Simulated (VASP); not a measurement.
Here is the system:

```
ZrN
1.0
    0.00000     2.28316     2.28316
    2.28316     0.00000     2.28316
    2.28316     2.28316     0.00000
Zr N
1 1
Cartesian
  0.00000   0.00000   0.00000
  2.28316   2.28316   2.28316
```

Calculation: revPBE GGA, VASP's PBE PAW potentials (set 64) (plane waves; VASP). Run with 520 eV cut-off, 14×14×14 Γ-centred mesh, first-order Methfessel-Paxton smearing of 0.10 eV, potentials Zr_sv N.

Q: Give the stress tensor in GPa (positive for a compressed cell).

A: 
```
7.89  0.00  0.00
0.00  7.89  0.00
0.00  0.00  7.89
```
The pressure is its mean diagonal, 7.89 GPa.

The compound is ZrN in the rock salt structure. This cell is one point of a volume scan, at 0.97 of the reference volume. The electron count is odd and the run is not spin-polarised, which forces a metal.
